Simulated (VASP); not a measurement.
OSZICAR of a VASP run on Ga35InN36:

### OSZICAR
```
...
RMM:  11    -0.433482628088E+03   -0.18920E-05   -0.23764E-05   477   0.101E-02
   2 F= -.43348263E+03 E0= -.43346718E+03  d E =-.125705E+01  mag=     1.0000
       N       E                     dE             d eps       ncg     rms          rms(c)
DAV:   1    -0.433593200691E+03   -0.11057E+00   -0.74869E+01   760   0.205E+01    0.234E+00
RMM:   2    -0.433687488758E+03   -0.94288E-01   -0.12391E+00   724   0.216E+00    0.753E-01
RMM:   3    -0.433688268733E+03   -0.77997E-03   -0.15920E-01   736   0.807E-01    0.517E-01
RMM:   4    -0.433685174650E+03    0.30941E-02   -0.35750E-02   727   0.385E-01    0.191E-01
RMM:   5    -0.433685949019E+03   -0.77437E-03   -0.90229E-03   819   0.178E-01    0.114E-01
RMM:   6    -0.433686069454E+03   -0.12044E-03   -0.11193E-03   781   0.707E-02    0.591E-02
RMM:   7    -0.433686091904E+03   -0.22450E-04   -0.25977E-04   798   0.326E-02    0.265E-02
RMM:   8    -0.433686093849E+03   -0.19447E-05   -0.53567E-05   571   0.152E-02
   3 F= -.43368609E+03 E0= -.43366985E+03  d E =-.146051E+01  mag=     1.0000
       N       E                     dE             d eps       ncg     rms          rms(c)
DAV:   1    -0.433816512192E+03   -0.13042E+00   -0.21923E+01   744   0.113E+01    0.144E+00
RMM:   2    -0.433851388393E+03   -0.34876E-01   -0.52058E-01   727   0.155E+00    0.665E-01
RMM:   3    -0.433850215043E+03    0.11733E-02   -0.81262E-02   778   0.555E-01    0.352E-01
RMM:   4    -0.433848102277E+03    0.21128E-02   -0.17066E-02   726   0.272E-01    0.123E-01
RMM:   5    -0.433848241549E+03   -0.13927E-03   -0.38927E-03   829   0.118E-01    0.839E-02
RMM:   6    -0.433848294388E+03   -0.52839E-04   -0.96975E-04   769   0.585E-02    0.470E-02
RMM:   7    -0.433848290425E+03    0.39627E-05   -0.14790E-04   727   0.276E-02    0.238E-02
RMM:   8    -0.433848294391E+03   -0.39652E-05   -0.94308E-05   700   0.179E-02
   4 F= -.43384829E+03 E0= -.43383193E+03  d E =-.162201E+00  mag=     1.0000
       N       E                     dE             d eps       ncg     rms          rms(c)
DAV:   1    -0.433850267856E+03   -0.19774E-02   -0.24862E-01   840   0.119E+00    0.151E-01
RMM:   2    -0.433850640945E+03   -0.37309E-03   -0.55269E-03   726   0.161E-01    0.696E-02
RMM:   3    -0.433850629818E+03    0.11126E-04   -0.88275E-04   781   0.574E-02    0.361E-02
RMM:   4    -0.433850608053E+03    0.21765E-04   -0.18955E-04   720   0.285E-02    0.112E-02
RMM:   5    -0.433850608895E+03   -0.84143E-06   -0.35778E-05   508   0.121E-02
   5 F= -.43385061E+03 E0= -.43383426E+03  d E =-.164515E+00  mag=     1.0000
       N       E                     dE             d eps       ncg     rms          rms(c)
DAV:   1    -0.433867677169E+03   -0.17069E-01   -0.58063E+00   744   0.613E+00    0.455E-01
RMM:   2    -0.433875278193E+03   -0.76010E-02   -0.98331E-02   724   0.665E-01    0.185E-01
RMM:   3    -0.433875635609E+03   -0.35742E-03   -0.13601E-02   749   0.247E-01    0.136E-01
RMM:   4    -0.433875240220E+03    0.39539E-03   -0.30617E-03   726   0.118E-01    0.446E-02
RMM:   5    -0.433875295436E+03   -0.55216E-04   -0.73237E-04   815   0.542E-02    0.239E-02
RMM:   6    -0.433875303012E+03   -0.75758E-05   -0.11005E-04   741   0.226E-02    0.129E-02
RMM:   7    -0.433875304503E+03   -0.14908E-05   -0.20658E-05   451   0.105E-02
   6 F= -.43387530E+03 E0= -.43385908E+03  d E =-.246956E-01  mag=     1.0000
       N       E                     dE             d eps       ncg     rms          rms(c)
DAV:   1    -0.433875981503E+03   -0.67849E-03   -0.64546E-01   808   0.204E+00    0.153E-01
RMM:   2    -0.433876834887E+03   -0.85338E-03   -0.10979E-02   724   0.222E-01    0.617E-02
RMM:   3    -0.433876883086E+03   -0.48199E-04   -0.15807E-03   762   0.828E-02    0.453E-02
RMM:   4    -0.433876838462E+03    0.44624E-04   -0.33464E-04   726   0.393E-02    0.144E-02
RMM:   5    -0.433876843739E+03   -0.52763E-05   -0.72126E-05   677   0.178E-02
   7 F= -.43387684E+03 E0= -.43386066E+03  d E =-.262348E-01  mag=     1.0000
       N       E                     dE             d eps       ncg     rms          rms(c)
DAV:   1    -0.433882151543E+03   -0.53131E-02   -0.10207E+00   744   0.258E+00    0.207E-01
RMM:   2    -0.433883526347E+03   -0.13748E-02   -0.19231E-02   724   0.313E-01    0.998E-02
RMM:   3    -0.433883646365E+03   -0.12002E-03   -0.33148E-03   806   0.117E-01    0.705E-02
RMM:   4    -0.433883550121E+03    0.96244E-04   -0.65036E-04   726   0.560E-02    0.225E-02
RMM:   5    -0.433883548879E+03    0.12417E-05   -0.11884E-04   756   0.242E-02    0.136E-02
RMM:   6    -0.433883548518E+03    0.36045E-06   -0.53678E-05   595   0.129E-02
   8 F= -.43388355E+03 E0= -.43386748E+03  d E =-.670478E-02  mag=     1.0000
       N       E                     dE             d eps       ncg     rms          rms(c)
DAV:   1    -0.433883735592E+03   -0.18671E-03   -0.65079E-02   856   0.652E-01    0.527E-02
RMM:   2    -0.433883825864E+03   -0.90273E-04   -0.12093E-03   724   0.784E-02    0.257E-02
RMM:   3    -0.433883834611E+03   -0.87467E-05   -0.21297E-04   787   0.295E-02    0.176E-02
RMM:   4    -0.433883829328E+03    0.52836E-05   -0.39119E-05   552   0.139E-02
   9 F= -.43388383E+03 E0= -.43386779E+03  d E =-.698559E-02  mag=     1.0000
       N       E                     dE             d eps       ncg     rms          rms(c)
DAV:   1    -0.433886218580E+03   -0.23840E-02   -0.46749E-01   744   0.175E+00    0.121E-01
RMM:   2    -0.433886772731E+03   -0.55415E-03   -0.74594E-03   724   0.194E-01    0.564E-02
RMM:   3    -0.433886838426E+03   -0.65695E-04   -0.12974E-03   797   0.744E-02    0.406E-02
RMM:   4    -0.433886809392E+03    0.29034E-04   -0.21416E-04   730   0.327E-02    0.134E-02
RMM:   5    -0.433886811378E+03   -0.19856E-05   -0.47997E-05   559   0.152E-02
  10 F= -.43388681E+03 E0= -.43387081E+03  d E =-.298205E-02  mag=     1.0000
       N       E                     dE             d eps       ncg     rms          rms(c)
DAV:   1    -0.433887070435E+03   -0.26104E-03   -0.15200E-01   776   0.998E-01    0.700E-02
RMM:   2    -0.433887260425E+03   -0.18999E-03   -0.24990E-03   724   0.113E-01    0.331E-02
RMM:   3    -0.433887283980E+03   -0.23555E-04   -0.43960E-04   799   0.433E-02    0.241E-02
RMM:   4    -0.433887274615E+03    0.93651E-05   -0.74007E-05   718   0.192E-02
  11 F= -.43388727E+03 E0= -.43387129E+03  d E =-.344529E-02  mag=     1.0000
       N       E                     dE             d eps       ncg     rms          rms(c)
DAV:   1    -0.433888120602E+03   -0.83662E-03   -0.50964E-01   744   0.183E+00    0.120E-01
RMM:   2    -0.433888783896E+03   -0.66329E-03   -0.83269E-03   724   0.200E-01    0.529E-02
RMM:   3    -0.433888867866E+03   -0.83970E-04   -0.14539E-03   796   0.769E-02    0.403E-02
RMM:   4    -0.433888832205E+03    0.35661E-04   -0.22119E-04   732   0.336E-02    0.124E-02
RMM:   5    -0.433888834707E+03   -0.25020E-05   -0.53756E-05   590   0.160E-02
  12 F= -.43388883E+03 E0= -.43387280E+03  d E =-.156009E-02  mag=     1.0000
       N       E                     dE             d eps       ncg     rms          rms(c)
DAV:   1    -0.433888841984E+03   -0.97789E-05   -0.50530E-03   872   0.182E-01    0.134E-02
RMM:   2    -0.433888850371E+03   -0.83877E-05   -0.98282E-05   700   0.222E-02    0.645E-03
RMM:   3    -0.433888851403E+03   -0.10316E-05   -0.16037E-05   448   0.875E-03    0.481E-03
RMM:   4    -0.433888851299E+03    0.10408E-06   -0.37266E-06   418   0.398E-03
  13 F= -.43388885E+03 E0= -.43387281E+03  d E =-.157668E-02  mag=     1.0000
       N       E                     dE             d eps       ncg     rms          rms(c)
DAV:   1    -0.433889168763E+03   -0.31736E-03   -0.26509E-01   744   0.132E+00    0.937E-02
RMM:   2    -0.433889534199E+03   -0.36544E-03   -0.45959E-03   724   0.149E-01    0.411E-02
RMM:   3    -0.433889574604E+03   -0.40405E-04   -0.76383E-04   793   0.561E-02    0.305E-02
RMM:   4    -0.433889554547E+03    0.20057E-04   -0.12893E-04   730   0.252E-02    0.975E-03
RMM:   5    -0.433889555357E+03   -0.80932E-06   -0.26424E-05   466   0.116E-02
  14 F= -.43388956E+03 E0= -.43387348E+03  d E =-.704058E-03  mag=     1.0000
       N       E                     dE             d eps       ncg     rms          rms(c)
DAV:   1    -0.433889558669E+03   -0.41215E-05   -0.16790E-03   872   0.105E-01    0.733E-03
RMM:   2    -0.433889560357E+03   -0.16881E-05   -0.24917E-05   496   0.108E-02    0.313E-03
RMM:   3    -0.433889560418E+03   -0.61224E-07   -0.31862E-06   403   0.411E-03    0.196E-03
RMM:   4    -0.433889560314E+03    0.10444E-06   -0.43066E-07   218   0.178E-03
  15 F= -.43388956E+03 E0= -.43387348E+03  d E =-.709015E-03  mag=     1.0000
       N       E                     dE             d eps       ncg     rms          rms(c)
DAV:   1    -0.433889598147E+03   -0.37729E-04   -0.12466E-01   744   0.902E-01    0.649E-02
RMM:   2    -0.433889766482E+03   -0.16834E-03   -0.21607E-03   724   0.103E-01    0.294E-02
RMM:   3    -0.433889785116E+03   -0.18633E-04   -0.35983E-04   792   0.387E-02    0.215E-02
RMM:   4    -0.433889775397E+03    0.97181E-05   -0.59445E-05   690   0.174E-02
  16 F= -.43388978E+03 E0= -.43387364E+03  d E =-.215084E-03  mag=     1.0000
       N       E                     dE             d eps       ncg     rms          rms(c)
DAV:   1    -0.433889806122E+03   -0.21007E-04   -0.10728E-02   744   0.265E-01    0.182E-02
RMM:   2    -0.433889819454E+03   -0.13332E-04   -0.17364E-04   722   0.290E-02    0.803E-03
RMM:   3    -0.433889820114E+03   -0.65994E-06   -0.22921E-05   490   0.104E-02    0.524E-03
RMM:   4    -0.433889819515E+03    0.59906E-06   -0.42546E-06   420   0.461E-03
  17 F= -.43388982E+03 E0= -.43387370E+03  d E =-.259201E-03  mag=     1.0000
```

Problem. Which electronic solver shows in the log?

Solution. Each ionic step shown in full opens with a blocked Davidson iteration (DAV) and then goes on with RMM-DIIS (RMM). The INCAR had ALGO = Fast.

Problem. How was spin treated?

Solution. Collinear spin (ISPIN = 2): the summary line carries one mag value, 1.00 μB in the cell.

Problem. Can the final energy be trusted as converged?

Solution. The calculation finished and met its thresholds. It stopped with EDIFF = 1E-5, NELM = 100, NSW = 60 and EDIFFG = -0.03 after 17 ionic steps (PBE GGA, plane waves, VASP's PBE PAW potentials (set 64)).  The cell is charged, with a uniform compensating background. The supercell is sampled at Γ alone, which is coarse: total energies, pressure and levels can be off, energies of defects by several tenths of an eV.

The cell is a supercell with a defect, built from GaN (wurtzite): In_Ga, charge +1. The total moment is imposed (NUPDOWN), so this need not be the lowest spin state.
